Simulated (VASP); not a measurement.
# Zn8Cu3Ni4 (P1) in VASP: single point with PBE

Aim: the single point of Zn8Cu3Ni4 with PBE.

Everything below comes from runs of VASP 6.6.1. Logs are shortened: lines on timing, memory, paths and dates and some standing lists are left out, and cuts for length are marked.

### 1 The crystal as given

The typed cell holds 15 atoms: a = 5.416 Å, b = 5.417 Å, c = 6.724 Å, α = 90.02°, β = 90.00°, γ = 90.01°.

The cell was built by a generator and needn't be a form met in nature.

### 2 Single point, PBE

Input file INCAR:

```
SYSTEM = Zn8Cu3Ni4
PREC = Accurate
ENCUT = 520
EDIFF = 1E-6
ISMEAR = 0
SIGMA = 0.1
LREAL = Auto
LASPH = .TRUE.
NELM = 100
ALGO = Fast
ISIF = 2
LWAVE = .FALSE.
LCHARG = .FALSE.
GGA = PE
ISYM = 0
NBANDS = 98
```

Input file KPOINTS:

```
Automatic mesh
0
Gamma
  3 3 2
  0 0 0.5
```

Input file POSCAR:

```
Zn8Cu3Ni4
1.0
    5.4163033429      0.0005583840      0.0000107899
   -0.0005583840     -5.4166447613      0.0009027212
   -0.0000140680      0.0011769733     -6.7241093819
Zn Cu Ni
8 3 4
Direct
    0.2539107164      0.2523419919      0.7472132296
    0.2538485808      0.7462420479      0.7467311195
    0.7476711161      0.2525615034      0.7461852153
    0.7474630326      0.7460708369      0.7459596078
    0.2539981934      0.2525796629      0.2535322506
    0.2540929627      0.7461224856      0.2535513374
    0.7477219828      0.2526524142      0.2547583158
    0.7472803835      0.7458193059      0.2542808547
    0.9999039374      0.9988968083      0.0006343935
    0.0000682411      0.4995456481      1.0001841173
    0.5015295653     -0.0004329578      1.0002750599
    0.4999610715      0.4993723891      0.5007041016
    0.5005177808      0.9989836860      0.5002875654
    1.0003291245      0.4988151281      0.4999783027
    1.0002152221      0.9991379367      0.4995403962
```

Potentials or basis: VASP PAW PBE potentials, release 64 (Zn, Cu, Ni).

Command:

```sh
> cat potpaw_PBE.64/Zn/POTCAR potpaw_PBE.64/Cu/POTCAR potpaw_PBE.64/Ni/POTCAR > POTCAR
> mpirun -np 1 vasp_std > vasp.out
```

OUTCAR:

```text
SYSTEM = Zn8Cu3Ni4
   PREC = Accurate
   ENCUT = 520
   EDIFF = 1E-6
   ISMEAR = 0
   LREAL = Auto
   LASPH = .TRUE.
   NELM = 100
   ISIF = 2
   GGA = PE
   ISYM = 0

 ion  position               nearest neighbor table
   1  0.254  0.252  0.747-  12 2.51  13 2.53  14 2.54  15 2.56  11 2.56  10 2.56   9 2.58   3 2.67
                             2 2.68   2 2.74   3 2.74
   2  0.254  0.746  0.747-  12 2.51  13 2.53  14 2.54  15 2.56  10 2.57  11 2.57   9 2.58   4 2.67
                             1 2.68   1 2.74   4 2.74
   3  0.748  0.253  0.746-  12 2.51  14 2.53  13 2.53  15 2.55  10 2.56  11 2.56   9 2.59   4 2.67
                             1 2.67   1 2.74   4 2.74
   4  0.747  0.746  0.746-  12 2.51  13 2.53  14 2.53  15 2.55  10 2.57  11 2.57   9 2.58   3 2.67
                             2 2.67   2 2.74   3 2.74
   5  0.254  0.253  0.254-  12 2.51  14 2.53  13 2.53  15 2.55  11 2.56  10 2.57   9 2.58   6 2.67
                             7 2.67   7 2.74   6 2.74
   6  0.254  0.746  0.254-  12 2.51  13 2.53  14 2.54  15 2.55  10 2.56  11 2.57   9 2.58   8 2.67
                             5 2.67   5 2.74   8 2.75
   7  0.748  0.253  0.255-  12 2.51  14 2.52  13 2.53  15 2.54  11 2.57  10 2.57   9 2.58   8 2.67
                             5 2.67   5 2.74   8 2.75
   8  0.747  0.746  0.254-  12 2.51  14 2.53  13 2.53  15 2.54  10 2.56  11 2.57   9 2.58   6 2.67
                             7 2.67   6 2.75   7 2.75
   9  1.000  0.999  0.001-   8 2.58   6 2.58   5 2.58   7 2.58   4 2.58   2 2.58   1 2.58   3 2.59
                            11 2.70  10 2.70  10 2.71  11 2.72
  10  0.000  0.500  0.000-   8 2.56   3 2.56   1 2.56   6 2.56   4 2.57   2 2.57   5 2.57   7 2.57
                             9 2.70   9 2.71
  11  0.502  1.000  0.000-   1 2.56   5 2.56   3 2.56   8 2.57   6 2.57   7 2.57   4 2.57   2 2.57
                             9 2.70   9 2.72
  12  0.500  0.499  0.501-   4 2.51   2 2.51   3 2.51   1 2.51   7 2.51   5 2.51   8 2.51   6 2.51
                            14 2.71  13 2.71  14 2.71  13 2.71
  13  0.501  0.999  0.500-   4 2.53   8 2.53   2 2.53   7 2.53   6 2.53   3 2.53   1 2.53   5 2.53
                            12 2.71  15 2.71  15 2.71  12 2.71
  14  0.000  0.499  0.500-   7 2.52   3 2.53   8 2.53   4 2.53   5 2.53   6 2.54   2 2.54   1 2.54
                            12 2.71  15 2.71  15 2.71  12 2.71
  15  0.000  0.999  0.500-   7 2.54   8 2.54   4 2.55   6 2.55   3 2.55   5 2.55   2 2.56   1 2.56
                            13 2.71  14 2.71  13 2.71  14 2.71

IMPORTANT INFORMATION: All symmetrisations will be switched off!
NOSYMM: (Re-)initialisation of all symmetry stuff for point group C_1.

----------------------------------------------------------------------------------------

                                     Primitive cell

  volume of cell :     197.2732

  direct lattice vectors                    reciprocal lattice vectors
     5.416303343  0.000558384  0.000010790     0.184627771 -0.000019033 -0.000000390
    -0.000558384 -5.416644761  0.000902721     0.000019033 -0.184616139 -0.000032315
    -0.000014068  0.001176973 -6.724109382     0.000000299 -0.000024785 -0.148718584

  length of vectors
     5.416303372  5.416644865  6.724109485     0.184627771  0.184616142  0.148718587

  position of ions in fractional coordinates (direct lattice)
     0.253910716  0.252341992  0.747213230
     0.253848581  0.746242048  0.746731119
     0.747671116  0.252561503  0.746185215
     0.747463033  0.746070837  0.745959608
     0.253998193  0.252579663  0.253532251
     0.254092963  0.746122486  0.253551337
     0.747721983  0.252652414  0.254758316
     0.747280383  0.745819306  0.254280855
     0.999903937  0.998896808  0.000634394
     0.000068241  0.499545648  0.000184117
     0.501529565  0.999567042  0.000275060
     0.499961072  0.499372389  0.500704102
     0.500517781  0.998983686  0.500287565
     0.000329124  0.498815128  0.499978303
     0.000215222  0.999137937  0.499540396

  ion indices of the primitive-cell ions
   primitive index   ion index
                 1           1
                 2           2
                 3           3
                 4           4
                 5           5
                 6           6
                 7           7
                 8           8
                 9           9
                10          10
                11          11
                12          12
                13          13
                14          14
                15          15

----------------------------------------------------------------------------------------

 KPOINTS: Automatic mesh

Automatic generation of k-mesh.
 Grid dimensions read from file:
 generate k-points for:    3    3    2

 Generating k-lattice:

  Cartesian coordinates                     Fractional coordinates (reciprocal lattice)
     0.061542590 -0.000006344 -0.000000130     0.333333333  0.000000000  0.000000000
     0.000006344 -0.061538713 -0.000010772    -0.000000000  0.333333333  0.000000000
     0.000000149 -0.000012393 -0.074359292     0.000000000  0.000000000  0.500000000

  Length of vectors
     0.061542590  0.061538714  0.074359293

  Shift w.r.t. Gamma in fractional coordinates (k-lattice)
     0.000000000  0.000000000  0.500000000

 Subroutine IBZKPT returns following result:
 ===========================================

 Found      9 irreducible k-points:

 Following reciprocal coordinates:
            Coordinates               Weight
  0.000000 -0.000000  0.250000      2.000000
  0.333333 -0.000000  0.250000      2.000000
 -0.333333 -0.000000  0.250000      2.000000
  0.000000  0.333333  0.250000      2.000000
  0.333333  0.333333  0.250000      2.000000
 -0.333333  0.333333  0.250000      2.000000
 -0.000000 -0.333333  0.250000      2.000000
  0.333333 -0.333333  0.250000      2.000000
 -0.333333 -0.333333  0.250000      2.000000
   k-points           NKPTS =      9   k-points in BZ     NKDIM =      9   number of bands    NBANDS=     98
   number of dos      NEDOS =    301   number of ions     NIONS =     15
   total plane-waves  NPLWV =  80000
   dimension x,y,z NGX =    40 NGY =   40 NGZ =   50
   dimension x,y,z NGXF=    80 NGYF=   80 NGZF=  100
   ions per type =               8   3   4
   NGX,Y,Z   is equivalent  to a cutoff of  12.28, 12.28, 12.36 a.u.
   NGXF,Y,Z  is equivalent  to a cutoff of  24.55, 24.55, 24.72 a.u.
 SYSTEM =  Zn8Cu3Ni4
   PREC   = accura    normal or accurate (medium, high low for compatibility)
   ISTART =      0    job   : 0-new  1-cont  2-samecut
   ICHARG =      2    charge: 1-file 2-atom 10-const
   ISPIN  =      1    spin polarized calculation?
   LNONCOLLINEAR =      F non collinear calculations
   LSORBIT =      F    spin-orbit coupling
   LASPH  =      T    aspherical Exc in radial PAW
   ENCUT  =  520.0 eV  38.22 Ry    6.18 a.u.  10.07 10.07 12.50*2*pi/ulx,y,z
   NELM   =    100;   NELMIN=  2; NELMDL= -5     # of ELM steps
   EDIFF  = 0.1E-05   stopping-criterion for ELM
   LREAL  =      T    real-space projection
   EDIFFG = 0.1E-04   stopping-criterion for IOM
   NSW    =      0    number of steps for IOM
   IBRION =     -1    ionic relax: 0-MD 1-quasi-New 2-CG
   NFREE  =      0    steps in history (QN), initial steepest desc. (CG)
   ISIF   =      2    stress and relaxation
   ISYM   =      0    0-nonsym 1-usesym 2-fastsym
   POTIM  = 0.5000    time-step for ionic-motion
   TEBEG  =    0.0;   TEEND  =   0.0 temperature during run
   PSTRESS=    0.0 pullay stress
   NELECT =     169.0000    total number of electrons
   NUPDOWN=      -1.0000    fix difference up-down
   EMIN   =  10.00;   EMAX   =-10.00  energy-range for DOS
   EFERMI =   0.00;   METHOD = LEGACY
   ISMEAR =     0;   SIGMA  =   0.10  broadening in eV -4-tet -1-fermi 0-gaus
   EFERMI_NEDOS =   21; number of points for ismear=-14 and -15
   IALGO  =     68    algorithm
   IMIX   =      4    mixing-type and parameters
     AMIX     =   0.40;   BMIX     =  1.00
     AMIX_MAG =   1.60;   BMIX_MAG =  1.00
  volume/ion in A,a.u.               =      13.15        88.75
  Fermi-wavevector in a.u.,A,eV,Ry     =   1.554823  2.938190 32.891750  2.417475
  Thomas-Fermi vector in A             =   2.658854
   LORBIT       =      0    0 simple, 1 ext, 2 COOP (PROOUT), +10 PAW based schemes
   GGA     = PE    functional components
   LHFCALC =     F    Hartree Fock is set to
   AEXX    =    0.0000 exact exchange contribution
   IVDW    =     0    specifies the selected vdW correction
   LEPSILON=     F    determine dielectric tensor
   LRPA    =     F    only Hartree local field effects (RPA)
 non-spin polarized calculation
 RMM-DIIS sequential band-by-band and
 Gauss-broadening in eV      SIGMA  =   0.10
  energy-cutoff  :      520.00
  volume of cell :      197.27
 maximum number of plane-waves:      5322
   NGX = 21   NGY = 21   NGZ = 25

 number of electron     168.9999921 magnetization

 Free energy of the ion-electron system (eV)
  ---------------------------------------------------
  ext. energy  EPLUGINS =         0.00000000
  ---------------------------------------------------
  free energy    TOTEN  =       -44.14010129 eV

  energy without entropy =      -44.12011728  energy(sigma->0) =      -44.13010928

 E-fermi :   5.1387     XC(G=0): -12.1796

 val. band max:        5.0886495948   @ k =   0.0000  -0.0000   0.2500
 cond. band min:       5.2451280246   @ k =   0.0000  -0.0000   0.2500
 fundamental gap:      0.1564784298
 Fermi energy:         5.1386813117

 k-point     1 :       0.0000   -0.0000    0.2500
  band No.  band energies     occupation
      1      -4.5808      2.00000
      2      -3.2489      2.00000
      3      -2.7706      2.00000
      4      -2.6552      2.00000
      5      -2.6116      2.00000
      6      -2.5948      2.00000
[... 880 lines left out ...]
     95       9.9999      0.00000
     96      10.1132      0.00000
 [bands above 96 left out]

------------------------ aborting loop because EDIFF is reached ----------------------------------------

  FORCE on cell =-STRESS in cart. coord.  units (eV):
  Direction    XX          YY          ZZ          XY          YZ          ZX
  --------------------------------------------------------------------------------------
  -------------------------------------------------------------------------------------
  Total        0.6098126      0.6028197      0.5586773     -0.0046473      0.0339601     -0.0037711
  in kB        4.9526645      4.8958705      4.5373633     -0.0377432      0.2758111     -0.0306278
  external PRESSURE =       4.7952994 kB  Pullay stress =       0.0000000 kB

 VOLUME and BASIS-vectors are now :
 -----------------------------------------------------------------------------
  energy-cutoff  :      520.00
  volume of cell :      197.27
      direct lattice vectors                 reciprocal lattice vectors
     5.416303343  0.000558384  0.000010790     0.184627771 -0.000019033 -0.000000390
    -0.000558384 -5.416644761  0.000902721     0.000019033 -0.184616139 -0.000032315
    -0.000014068  0.001176973 -6.724109382     0.000000299 -0.000024785 -0.148718584

 POSITION                                       TOTAL-FORCE (eV/Angst)
 -----------------------------------------------------------------------------------
      1.37511     -1.36583     -5.02411         0.003067     -0.010637      0.008510
      1.37449     -4.04111     -5.02043        -0.001976      0.011401     -0.006265
      4.04946     -1.36674     -5.01719        -0.016174     -0.005181     -0.012930
      4.04806     -4.03991     -5.01523        -0.007284      0.009781     -0.019659
      1.37559     -1.36769     -1.70455         0.016286     -0.010674      0.001660
      1.37582     -4.04104     -1.70423         0.006137      0.018525     -0.000132
      4.04974     -1.36781     -1.71279        -0.031680     -0.006946      0.029094
      4.04708     -4.03912     -1.70913        -0.017541      0.014323      0.012541
      5.41523     -5.41011     -0.00335         0.010565     -0.009316      0.009808
      0.00009     -2.70586     -0.00079         0.000558      0.006199     -0.002279
      2.71588     -5.41402     -0.00094        -0.008003      0.004526     -0.000879
      2.70765     -2.70405     -3.36633        -0.000635      0.009565      0.021591
      2.71039     -5.41027     -3.36308        -0.017830     -0.015696      0.001810
      0.00150     -2.70132     -3.36146         0.030985     -0.015464     -0.014191
      0.00060     -5.41139     -3.35806         0.033525     -0.000407     -0.028680
 -----------------------------------------------------------------------------------
    total drift:                                0.000893     -0.000902     -0.001071

  FREE ENERGIE OF THE ION-ELECTRON SYSTEM (eV)
  ---------------------------------------------------
  free  energy   TOTEN  =       -44.1401012853 eV

  energy  without entropy=      -44.1201172824  energy(sigma->0) =      -44.13010928
```

Wall time 9.8 min (1 thread of AMD EPYC 7R43 (Zen 3), shared host); peak memory 0.29 GiB.

Results:

```yaml
Free_energy: -44.1401 eV
Pressure: 0.5 GPa
Largest_force: 0.044 eV/Å
Band_gap_on_the_k_mesh: none (metal or under the smearing width)
```

Forces in eV/Å, atoms in the order of the input:
```
Zn   0.003 -0.011  0.009
Zn  -0.002  0.011 -0.006
Zn  -0.016 -0.005 -0.013
Zn  -0.007  0.010 -0.020
Zn   0.016 -0.011  0.002
Zn   0.006  0.019  0.000
Zn  -0.032 -0.007  0.029
Zn  -0.018  0.014  0.013
Cu   0.011 -0.009  0.010
Cu   0.001  0.006 -0.002
Cu  -0.008  0.005 -0.001
Ni  -0.001  0.010  0.022
Ni  -0.018 -0.016  0.002
Ni   0.031 -0.015 -0.014
Ni   0.034  0.000 -0.029
```

Levels at points of the mesh, in eV from the Fermi level:
| k point | band 82 | band 83 | band 84 | band 85 | band 86 | band 87 | band 88 | band 89 |
| --- | --- | --- | --- | --- | --- | --- | --- | --- |
| (0.00, 0.00, 0.25) | -1.00 | -0.72 | -0.32 | -0.05 | 0.11 | 0.46 | 0.47 | 1.42 |

Caveat: the k mesh is coarse (spacing up to 0.47 Å⁻¹), so the values aren't converged. Spin polarisation is off, so any magnetic state and its effect on volume and gap are missing.
